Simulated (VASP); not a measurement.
# GeBr2 (P6/mmm) in VASP: relaxation of cell and atoms with PBE

Aim: the relaxation of cell and atoms of GeBr2 with PBE.

Everything below comes from runs of VASP 6.6.1. Logs are shortened: lines on timing, memory, paths and dates and some standing lists are left out, and cuts for length are marked.

## (1) The cell of the first run

Symmetry: P6/mmm, No. 191, hexagonal system. The conventional cell has a = 5.102 Å, b = 5.102 Å, c = 10.023 Å, α = 90.00°, β = 90.00°, γ = 120.00°. Within 3.5 Å of Ge (site symmetry -6m2) lie 2 Br at 2.68 Å and 3 Ge at 2.95 Å. Within 3.5 Å of Br (site symmetry 3m) lie 1 Ge at 2.68 Å and 3 Br at 2.95 Å.

The cell was generated, and may not be a known phase.

## (2) Relaxation of cell and atoms, PBE

Input file INCAR:

```
PREC = Accurate
ENCUT = 500
EDIFF = 1E-7
ISMEAR = 0
SIGMA = 0.1
LREAL = F
LASPH = T
NELM = 120
ALGO = Normal
ISIF = 3
LWAVE = F
LCHARG = F
GGA = PE
IBRION = 2
NSW = 100
EDIFFG = -0.01
GGA_COMPAT = F
NELMIN = 4
```

Input file KPOINTS:

```
Automatic mesh
0
Gamma
  12 12 4
```

Input file POSCAR:

```
GeBr2
1.0
    5.1024842010      0.0000000000      0.0000000000
   -2.5512421005      4.4188809405      0.0000000000
    0.0000000000      0.0000000000     10.0226014835
Ge Br
2 4
Direct
    0.3333333333      0.6666666667      0.0000000000
    0.6666666667      0.3333333333      0.0000000000
    0.3333333333      0.6666666667      0.2670391288
    0.6666666667      0.3333333333      0.2670391288
    0.3333333333      0.6666666667      0.7329608712
    0.6666666667      0.3333333333      0.7329608712
```

Potentials or basis: VASP PAW PBE potentials, release 64 (Ge_d, Br).

The run is started by

```console
cat potpaw_PBE.64/Ge_d/POTCAR potpaw_PBE.64/Br/POTCAR > POTCAR
mpirun -np 1 vasp_std > vasp.out
```

OUTCAR:

```text
PREC = Accurate
   ENCUT = 500
   EDIFF = 1E-7
   ISMEAR = 0
   LREAL = F
   LASPH = T
   NELM = 120
   ISIF = 3
   GGA = PE
   IBRION = 2
   NSW = 100
   EDIFFG = -0.01
   NELMIN = 4

 ion  position               nearest neighbor table
   1  0.333  0.667  0.000-   3 2.68   5 2.68
   2  0.667  0.333  0.000-   4 2.68   6 2.68
   3  0.333  0.667  0.267-   1 2.68
   4  0.667  0.333  0.267-   2 2.68
   5  0.333  0.667  0.733-   1 2.68
   6  0.667  0.333  0.733-   2 2.68

  LATTYP: Found a hexagonal cell.
 ALAT       =     5.1024842010
 C/A-ratio  =     1.9642591900

  Lattice vectors:

 A1 = (   5.1024842010,   0.0000000000,   0.0000000000)
 A2 = (  -2.5512421005,   4.4188809405,   0.0000000000)
 A3 = (   0.0000000000,   0.0000000000,  10.0226014835)

Analysis of symmetry for initial positions (statically):
=====================================================================
 Subroutine PRICEL returns:
 Original cell was already a primitive cell.

 Routine SETGRP: Setting up the symmetry group for a
 hexagonal supercell.

 Subroutine GETGRP returns: Found 24 space group operations
 (whereof 24 operations were pure point group operations)
 out of a pool of 24 trial point group operations.

The static configuration has the point symmetry D_6h.

Analysis of symmetry for dynamics (positions and initial velocities):
=====================================================================
 Subroutine PRICEL returns:
 Original cell was already a primitive cell.

 Routine SETGRP: Setting up the symmetry group for a
 hexagonal supercell.

 Subroutine GETGRP returns: Found 24 space group operations
 (whereof 24 operations were pure point group operations)
 out of a pool of 24 trial point group operations.

The dynamic configuration has the point symmetry D_6h.

 Subroutine INISYM returns: Found 24 space group operations
 (whereof 24 operations are pure point group operations),
 and found     1 'primitive' translations

----------------------------------------------------------------------------------------

                                     Primitive cell

  volume of cell :     225.9823

  direct lattice vectors                    reciprocal lattice vectors
     5.102484201  0.000000000  0.000000000     0.195982968  0.113150820  0.000000000
    -2.551242101  4.418880941  0.000000000     0.000000000  0.226301639  0.000000000
     0.000000000  0.000000000 10.022601484     0.000000000  0.000000000  0.099774495

  length of vectors
     5.102484201  5.102484201 10.022601484     0.226301639  0.226301639  0.099774495

  position of ions in fractional coordinates (direct lattice)
     0.333333333  0.666666667  0.000000000
     0.666666667  0.333333333  0.000000000
     0.333333333  0.666666667  0.267039129
     0.666666667  0.333333333  0.267039129
     0.333333333  0.666666667  0.732960871
     0.666666667  0.333333333  0.732960871

  ion indices of the primitive-cell ions
   primitive index   ion index
                 1           1
                 2           2
                 3           3
                 4           4
                 5           5
                 6           6

----------------------------------------------------------------------------------------

 KPOINTS: Automatic mesh

Automatic generation of k-mesh.
 Grid dimensions read from file:
 generate k-points for:   12   12    4

 Generating k-lattice:

  Cartesian coordinates                     Fractional coordinates (reciprocal lattice)
     0.016331914  0.009429235  0.000000000     0.083333333  0.000000000  0.000000000
     0.000000000  0.018858470  0.000000000     0.000000000  0.083333333  0.000000000
     0.000000000  0.000000000  0.024943624     0.000000000  0.000000000  0.250000000

  Length of vectors
     0.018858470  0.018858470  0.024943624

  Shift w.r.t. Gamma in fractional coordinates (k-lattice)
     0.000000000  0.000000000  0.000000000

 Subroutine IBZKPT returns following result:
 ===========================================

 Found     57 irreducible k-points:

 Following reciprocal coordinates:
            Coordinates               Weight
  0.000000  0.000000  0.000000      1.000000
  0.083333  0.000000  0.000000      6.000000
  0.166667 -0.000000  0.000000      6.000000
  0.250000  0.000000  0.000000      6.000000
  0.333333  0.000000  0.000000      6.000000
  0.416667  0.000000  0.000000      6.000000
[... 16 lines left out ...]
  0.250000  0.000000  0.250000     12.000000
  0.333333  0.000000  0.250000     12.000000
 [... further k-points ...]
   k-points           NKPTS =     57   k-points in BZ     NKDIM =     57   number of bands    NBANDS=     33
   number of dos      NEDOS =    301   number of ions     NIONS =      6
   total plane-waves  NPLWV = 128000
   dimension x,y,z NGX =    40 NGY =   40 NGZ =   80
   dimension x,y,z NGXF=    80 NGYF=   80 NGZF=  160
   ions per type =               2   4
   NGX,Y,Z   is equivalent  to a cutoff of  13.03, 13.03, 13.27 a.u.
   NGXF,Y,Z  is equivalent  to a cutoff of  26.07, 26.07, 26.54 a.u.
 SYSTEM =  unknown system
   PREC   = accura    normal or accurate (medium, high low for compatibility)
   ISTART =      0    job   : 0-new  1-cont  2-samecut
   ICHARG =      2    charge: 1-file 2-atom 10-const
   ISPIN  =      1    spin polarized calculation?
   LNONCOLLINEAR =      F non collinear calculations
   LSORBIT =      F    spin-orbit coupling
   LASPH  =      T    aspherical Exc in radial PAW
   ENCUT  =  500.0 eV  36.75 Ry    6.06 a.u.   9.30  9.30 18.27*2*pi/ulx,y,z
   NELM   =    120;   NELMIN=  4; NELMDL= -5     # of ELM steps
   EDIFF  = 0.1E-06   stopping-criterion for ELM
   LREAL  =      F    real-space projection
   EDIFFG = -.1E-01   stopping-criterion for IOM
   NSW    =    100    number of steps for IOM
   IBRION =      2    ionic relax: 0-MD 1-quasi-New 2-CG
   NFREE  =      1    steps in history (QN), initial steepest desc. (CG)
   ISIF   =      3    stress and relaxation
   ISYM   =      2    0-nonsym 1-usesym 2-fastsym
   POTIM  = 0.5000    time-step for ionic-motion
   TEBEG  =    0.0;   TEEND  =   0.0 temperature during run
   PSTRESS=    0.0 pullay stress
   NELECT =      56.0000    total number of electrons
   NUPDOWN=      -1.0000    fix difference up-down
   EMIN   =  10.00;   EMAX   =-10.00  energy-range for DOS
   EFERMI =   0.00;   METHOD = LEGACY
   ISMEAR =     0;   SIGMA  =   0.10  broadening in eV -4-tet -1-fermi 0-gaus
   EFERMI_NEDOS =   21; number of points for ismear=-14 and -15
   IALGO  =     38    algorithm
   IMIX   =      4    mixing-type and parameters
     AMIX     =   0.40;   BMIX     =  1.00
     AMIX_MAG =   1.60;   BMIX_MAG =  1.00
  volume/ion in A,a.u.               =      37.66       254.17
  Fermi-wavevector in a.u.,A,eV,Ry     =   1.028283  1.943173 14.386339  1.057366
  Thomas-Fermi vector in A             =   2.162272
   LORBIT       =      0    0 simple, 1 ext, 2 COOP (PROOUT), +10 PAW based schemes
   GGA     = PE    functional components
   LHFCALC =     F    Hartree Fock is set to
   AEXX    =    0.0000 exact exchange contribution
   IVDW    =     0    specifies the selected vdW correction
   LEPSILON=     F    determine dielectric tensor
   LRPA    =     F    only Hartree local field effects (RPA)
 conjugate gradient relaxation of ions
 non-spin polarized calculation
 Gauss-broadening in eV      SIGMA  =   0.10
  energy-cutoff  :      500.00
  volume of cell :      225.98
 maximum number of plane-waves:      5797
 NGX is ok and might be reduce to    40
   NGX = 19   NGY = 19   NGZ = 37

--------------------------------------- Ionic step        1  -------------------------------------------

 number of electron      55.9999995 magnetization

 Free energy of the ion-electron system (eV)
  ---------------------------------------------------
  ext. energy  EPLUGINS =         0.00000000
  ---------------------------------------------------
  free energy    TOTEN  =       -14.46006992 eV

  energy without entropy =      -14.43825314  energy(sigma->0) =      -14.44916153

------------------------ aborting loop because EDIFF is reached ----------------------------------------

  FORCE on cell =-STRESS in cart. coord.  units (eV):
  Direction    XX          YY          ZZ          XY          YZ          ZX
  --------------------------------------------------------------------------------------
  -------------------------------------------------------------------------------------
  Total       -0.1610190     -0.1610190      0.7108002      0.0000000      0.0000000      0.0000000
  in kB       -1.1415983     -1.1415983      5.0394563      0.0000000      0.0000000      0.0000000
  external PRESSURE =       0.9187532 kB  Pullay stress =       0.0000000 kB

 VOLUME and BASIS-vectors are now :
 -----------------------------------------------------------------------------
  energy-cutoff  :      500.00
  volume of cell :      225.98
      direct lattice vectors                 reciprocal lattice vectors
     5.102484201  0.000000000  0.000000000     0.195982968  0.113150820  0.000000000
    -2.551242101  4.418880941  0.000000000     0.000000000  0.226301639  0.000000000
     0.000000000  0.000000000 10.022601484     0.000000000  0.000000000  0.099774495
[... 121 lines left out ...]
 POSITION                                       TOTAL-FORCE (eV/Angst)
 -----------------------------------------------------------------------------------
     -0.00000      2.94156      0.00000         0.000000      0.000000      0.000000
      2.54747      1.47078      0.00000        -0.000000     -0.000000      0.000000
     -0.00000      2.94156      2.69831        -0.000000      0.000000      0.007706
      2.54747      1.47078      2.69831         0.000000      0.000000      0.007706
     -0.00000      2.94156      7.38975         0.000000     -0.000000     -0.007706
      2.54747      1.47078      7.38975         0.000000     -0.000000     -0.007706
 -----------------------------------------------------------------------------------
    total drift:                                0.000000     -0.000000      0.000000

  FREE ENERGIE OF THE ION-ELECTRON SYSTEM (eV)
  ---------------------------------------------------
  free  energy   TOTEN  =       -14.4632317110 eV

  energy  without entropy=      -14.4420023809  energy(sigma->0) =      -14.45261705

--------------------------------------- Ionic step        5  -------------------------------------------

 number of electron      55.9999990 magnetization

 Free energy of the ion-electron system (eV)
  ---------------------------------------------------
  ext. energy  EPLUGINS =         0.00000000
  ---------------------------------------------------
  free energy    TOTEN  =       -14.46333501 eV

  energy without entropy =      -14.44223085  energy(sigma->0) =      -14.45278293

 E-fermi :   0.1960     XC(G=0):  -7.2439

 val. band max:        0.1780715392   @ k =   0.0833   0.0833   0.2500
 cond. band min:       0.2072316219   @ k =   0.1667  -0.0000   0.0000
 fundamental gap:      0.0291600827
 Fermi energy:         0.1960063626

 k-point     1 :       0.0000    0.0000    0.0000
  band No.  band energies     occupation
      1     -24.5241      2.00000
      2     -24.4851      2.00000
      3     -24.4851      2.00000
      4     -24.4830      2.00000
      5     -24.4625      2.00000
      6     -24.4625      2.00000
[... 853 lines left out ...]
     32       3.6343      0.00000
     33       4.7170      0.00000

 [... further k-points ...]

------------------------ aborting loop because EDIFF is reached ----------------------------------------

  FORCE on cell =-STRESS in cart. coord.  units (eV):
  Direction    XX          YY          ZZ          XY          YZ          ZX
  --------------------------------------------------------------------------------------
  -------------------------------------------------------------------------------------
  Total       -0.0251773     -0.0251773     -0.0332409      0.0000000      0.0000000      0.0000000
  in kB       -0.1781724     -0.1781724     -0.2352357      0.0000000      0.0000000      0.0000000
  external PRESSURE =      -0.1971935 kB  Pullay stress =       0.0000000 kB

 VOLUME and BASIS-vectors are now :
 -----------------------------------------------------------------------------
  energy-cutoff  :      500.00
  volume of cell :      226.40
      direct lattice vectors                 reciprocal lattice vectors
     5.091446381  0.000000000  0.000000000     0.196407843  0.113396121  0.000000000
    -2.545723190  4.409321908  0.000000000     0.000000000  0.226792242  0.000000000
     0.000000000 -0.000000000 10.084786688     0.000000000 -0.000000000  0.099159261

 POSITION                                       TOTAL-FORCE (eV/Angst)
 -----------------------------------------------------------------------------------
     -0.00000      2.93955      0.00000         0.000000     -0.000000     -0.000000
      2.54572      1.46977      0.00000        -0.000000      0.000000     -0.000000
     -0.00000      2.93955      2.69791         0.000000     -0.000000      0.009503
      2.54572      1.46977      2.69791         0.000000     -0.000000      0.009503
     -0.00000      2.93955      7.38688         0.000000      0.000000     -0.009503
      2.54572      1.46977      7.38688        -0.000000      0.000000     -0.009503
 -----------------------------------------------------------------------------------
    total drift:                                0.000000     -0.000000      0.000000

  FREE ENERGIE OF THE ION-ELECTRON SYSTEM (eV)
  ---------------------------------------------------
  free  energy   TOTEN  =       -14.4633350134 eV

  energy  without entropy=      -14.4422308466  energy(sigma->0) =      -14.45278293

 reached required accuracy - stopping structural energy minimisation
```

Wall time 39 min (1 thread of Intel Xeon 8259CL, shared host); peak memory 0.59 GiB.

Results:

```yaml
Free_energy: -14.4633 eV
Relaxed_volume: 37.73 Å³/atom
Relaxed_cell: a = 5.091 Å, b = 5.091 Å, c = 10.085 Å, α = 90.00°, β = 90.00°, γ = 120.00°
Space_group_after_relaxing_to_0.1_Å: P6/mmm (No. 191)
Energy_gained_by_relaxing: 0.5 meV/atom
Ionic_steps: 5
Pressure_after_relaxing: 0.0 GPa
Largest_force_after_relaxing: 0.010 eV/Å
Band_gap_on_the_k_mesh: zero (bands 28 and 29 overlap by 1.22 eV)
```

Forces on the atoms (eV/Å):
```
Ge   0.000  0.000  0.000
Ge   0.000  0.000  0.000
Br   0.000  0.000  0.010
Br   0.000  0.000  0.010
Br   0.000  0.000 -0.010
Br   0.000  0.000 -0.010
```

The path:
```tsv
step	energy change (eV)	largest force (eV/Å)	pressure (GPa)	volume (Å³)
1	0.0000	0.0794	0.09	225.98
2	-0.0031	0.0159	-0.03	226.69
3	-0.0032	0.0060	-0.05	226.80
4	-0.0032	0.0077	-0.05	226.79
5	-0.0033	0.0095	-0.02	226.40
```

Final structure:
```xyz
6
Lattice="5.0914 0.0000 0.0000 -2.5457 4.4093 0.0000 0.0000 0.0000 10.0848" Properties=species:S:1:pos:R:3 pbc="T T T"
Ge    0.0000    2.9395    0.0000
Ge    2.5457    1.4698    0.0000
Br    0.0000    2.9395    2.6979
Br    2.5457    1.4698    2.6979
Br    0.0000    2.9395    7.3869
Br    2.5457    1.4698    7.3869
```

Levels at points of the mesh, in eV from the Fermi level:
```csv
k point,band 25,band 26,band 27,band 28,band 29,band 30
"(0.00, 0.00, 0.00)",-0.94,-0.81,-0.81,-0.63,-0.63,-0.43
"(0.50, 0.00, 0.00)",-1.26,-1.04,-1.00,0.09,0.16,0.36
"(0.00, 0.00, 0.50)",-0.92,-0.83,-0.83,-0.62,-0.62,-0.30
"(0.50, 0.00, 0.50)",-1.25,-1.03,-1.01,0.10,0.15,0.40
```

Caveat: this functional lacks dispersion, which binds layers or chains, so the pressure and a relaxed spacing across them are unreliable.

The gap in the log of VASP goes by the Fermi energy; the results here count the filled bands.